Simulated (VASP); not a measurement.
```
CELL_PARAMETERS angstrom
      3.83358     0.00000     0.00000
     -1.91679     3.31998     0.00000
      0.00000     0.00000     6.24109
ATOMIC_POSITIONS crystal
  Sn 0.00000 0.00000 0.00000
  Se 0.33333 0.66667 0.25271
  Se 0.66667 0.33333 0.74729
```

All values below come from r2SCAN meta-GGA, VASP's PBE PAW potentials (set 64) (plane waves; VASP 6.6.1). Numerical set-up: 480 eV cut-off, 6×6×3 Γ-centred mesh, Gaussian smearing of 0.050 eV, potentials Sn_d Se.

Energy and stress use the plane-wave basis of the starting cell.

The ions, cell shape and volume are relaxed. Give the cell that the relaxation ends in.

```
CELL_PARAMETERS angstrom
      3.84366     0.00000     0.00000
     -1.92183     3.32870     0.00000
      0.00000     0.00000     6.56853
ATOMIC_POSITIONS crystal
  Sn 0.00000 0.00000 0.00000
  Se 0.33333 0.66667 0.23942
  Se 0.66667 0.33333 0.76058
```
Space group P-3m1 (164), at a tolerance of 0.03 Å.

How do energy and volume change from the first to the last step?

The energy (σ→0) changes by -4.4 meV/atom and the volume by +5.8 %, in 12 ionic steps.

The compound is SnSe2 in the 1T layered structure. No dispersion correction was added to r2SCAN, which by itself lacks the long-range attraction between the layers, so the relaxed c axis is too long. Symmetry was kept, so distortions that lower it aren't found.
